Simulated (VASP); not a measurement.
Method: optB86b-vdW, VASP's PBE PAW potentials (set 64) (plane waves; VASP).

The input files of a VASP run:

**POSCAR**
```
EuO
4.8333440
  0.0000000000   0.4999999789   0.4999999789
  0.4999999789   0.0000000000   0.4999999789
  0.4999999789   0.4999999789   0.0000000000
Eu O
1 1
Cart
  0.0000000000   0.0000000000   0.0000000000
  0.4999999789   0.4999999789   0.4999999789
```

**INCAR**
```
# general
SYSTEM   = EuO
PREC     = Accurate
ENCUT    = 520   # plane-wave cut-off (eV)
LREAL    = .False.   # projection in real space or not
LASPH    = .True.

# electronic loop
EDIFF    = 1E-7   # SCF stop (eV)
NELM     = 100   # most electronic steps
ALGO     = Normal   # blocked Davidson
LMAXMIX  = 6   # l cut-off of mixed one-centre charges

# smearing
ISMEAR   = 0   # Gaussian
SIGMA    = 0.05   # width (eV)

# functional
GGA      = MK
LUSE_VDW = .True.
AGGAC    = 0.0
PARAM1   = 0.1234
PARAM2   = 1.0

# ions
ISIF     = 2

# output
LWAVE    = .False.
LCHARG   = .False.
```

File KPOINTS:
```
Automatic mesh
0
Gamma
9 9 9
0 0 0
```

POTCAR, in this order: Eu_2 O (PBE.64 set). Program: vasp_std.

The 4f electrons are frozen in the core of the lanthanide potential, so 4f levels, which can set the real gap, and their magnetism are missing.

Problem. What does the run give for the energy per atom (σ→0), pressure?

Solution. 
The energy per atom (σ→0) is -4767 meV/atom and the pressure is 8.77 GPa.

File OSZICAR:
```
...
DAV:   7    -0.952769676938E+01    0.71863E-01   -0.44211E-01  1171   0.662E+00    0.118E+01
DAV:   8    -0.953434250659E+01   -0.66457E-02   -0.83285E-02  1205   0.380E+00    0.416E-01
DAV:   9    -0.953415727526E+01    0.18523E-03   -0.24658E-03  1203   0.468E-01    0.155E-01
DAV:  10    -0.953442972618E+01   -0.27245E-03   -0.54834E-04  1050   0.276E-01    0.532E-02
DAV:  11    -0.953443325487E+01   -0.35287E-05   -0.28699E-05  1228   0.695E-02    0.162E-02
DAV:  12    -0.953443502423E+01   -0.17694E-05   -0.10890E-05   854   0.331E-02    0.187E-03
DAV:  13    -0.953443506406E+01   -0.39829E-07   -0.65422E-07  1109   0.940E-03
   1 F= -.95344351E+01 E0= -.95344351E+01  d E =-.437750E-17
```

The compound is EuO in the rock salt structure. This cell is one point of a volume scan, at 0.94 of the reference volume.
